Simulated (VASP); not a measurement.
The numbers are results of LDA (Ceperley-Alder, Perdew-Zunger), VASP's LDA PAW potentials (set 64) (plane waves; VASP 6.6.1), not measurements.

The input files of a VASP run:

**POSCAR**
```
PbSe
1
    0.0000000000     3.0214709618     3.0214709618
    3.0214709618     0.0000000000     3.0214709618
    3.0214709618     3.0214709618     0.0000000000
Pb Se
1 1
Direct
  0.0000000000   0.0000000000   0.0000000000
  0.5000000000   0.5000000000   0.5000000000
```

INCAR:
```
! general
SYSTEM   = PbSe
PREC     = Accurate
ENCUT    = 400
LREAL    = .FALSE.   ! projection in real space or not
LASPH    = .TRUE.   ! aspherical one-centre terms

! electronic loop
EDIFF    = 1E-8
NELM     = 100
ALGO     = Normal
LMAXMIX  = 4   ! l cut-off of mixed one-centre charges

! smearing
ISMEAR   = 0   ! Gaussian
SIGMA    = 0.01

! ions
IBRION   = 8
NSW      = 1   ! most ionic steps

! output
LWAVE    = .FALSE.
LCHARG   = .FALSE.

! other
LEPSILON = .TRUE.
```

KPOINTS:
```
kpoints
0
G
13 13 13
```

POTCAR, in this order: Pb_d Se (LDA.64 set). Program: vasp_std.

Output of the run:

**OUTCAR**
```


 HEAD OF MICROSCOPIC STATIC DIELECTRIC TENSOR (INDEPENDENT PARTICLE, excluding Hartree and local field effects)
 ------------------------------------------------------
          26.341378    -0.000000    -0.000000
           0.000000    26.341378    -0.000000
           0.000000     0.000000    26.341378
 ------------------------------------------------------

 MACROSCOPIC STATIC DIELECTRIC TENSOR (including local field effects in DFT)
 ------------------------------------------------------
          25.254964     0.000000    -0.000000
          -0.000000    25.254964     0.000000
           0.000000     0.000000    25.254964
 ------------------------------------------------------

 PIEZOELECTRIC TENSOR (including local field effects)  for field in x, y, z        (e  Angst)
          XX          YY          ZZ          XY          YZ          ZX
  --------------------------------------------------------------------------------
  x     0.00000     0.00000     0.00000     0.00000     0.00000     0.00000
  y     0.00000     0.00000     0.00000     0.00000     0.00000     0.00000
  z     0.00000     0.00000     0.00000     0.00000     0.00000     0.00000

 PIEZOELECTRIC TENSOR (including local field effects)  for field in x, y, z        (C/m^2)
          XX          YY          ZZ          XY          YZ          ZX
  --------------------------------------------------------------------------------
  x     0.00000     0.00000     0.00000     0.00000     0.00000     0.00000
  y     0.00000     0.00000     0.00000     0.00000     0.00000     0.00000
  z     0.00000     0.00000     0.00000     0.00000     0.00000     0.00000

 BORN EFFECTIVE CHARGES (including local field effects) (in |e|, cummulative output)
 ---------------------------------------------------------------------------------
 ion    1
    1     5.06071     0.00000     0.00000
    2     0.00000     5.06071     0.00000
    3     0.00000     0.00000     5.06071
 ion    2
    1    -5.06071     0.00000     0.00000
    2     0.00000    -5.06071     0.00000
    3     0.00000     0.00000    -5.06071

   1 f  =    1.720303 THz    10.808981 2PiTHz   57.383122 cm-1     7.114597 meV

   2 f  =    1.720303 THz    10.808981 2PiTHz   57.383122 cm-1     7.114597 meV

   3 f  =    1.720303 THz    10.808981 2PiTHz   57.383122 cm-1     7.114597 meV

   4 f/i=    0.008564 THz     0.053812 2PiTHz    0.285680 cm-1     0.035420 meV

   5 f/i=    0.008564 THz     0.053812 2PiTHz    0.285680 cm-1     0.035420 meV

   6 f/i=    0.008564 THz     0.053812 2PiTHz    0.285680 cm-1     0.035420 meV

 MACROSCOPIC STATIC DIELECTRIC TENSOR IONIC CONTRIBUTION
 ------------------------------------------------------
         120.733790    -0.000000     0.000000
          -0.000000   120.733790    -0.000000
           0.000000    -0.000000   120.733790
 ------------------------------------------------------

 ELASTIC MODULI CONTR FROM IONIC RELAXATION (kBar)
 Direction    XX          YY          ZZ          XY          YZ          ZX
 --------------------------------------------------------------------------------
 XX           0.0000      0.0000      0.0000      0.0000      0.0000      0.0000
 YY           0.0000      0.0000      0.0000      0.0000      0.0000      0.0000
 ZZ           0.0000      0.0000      0.0000      0.0000      0.0000      0.0000
 XY           0.0000      0.0000      0.0000      0.0000      0.0000      0.0000
 YZ           0.0000      0.0000      0.0000      0.0000      0.0000      0.0000
 ZX           0.0000      0.0000      0.0000      0.0000      0.0000      0.0000
 --------------------------------------------------------------------------------

 PIEZOELECTRIC TENSOR IONIC CONTR  for field in x, y, z        (C/m^2)
          XX          YY          ZZ          XY          YZ          ZX
  --------------------------------------------------------------------------------
  x     0.00000     0.00000     0.00000     0.00000     0.00000     0.00000
  y     0.00000     0.00000     0.00000     0.00000     0.00000     0.00000
  z     0.00000     0.00000     0.00000     0.00000     0.00000     0.00000
```
(Selected blocks of OUTCAR.)

The dielectric response may not be converged in the k-mesh: the odd, Γ-centred mesh misses the L point, where the gap of PbSe is smallest. Spin–orbit coupling, which changes the gap of lead compounds markedly, is left out.

The compound is PbSe in the rock salt structure. It was relaxed first.
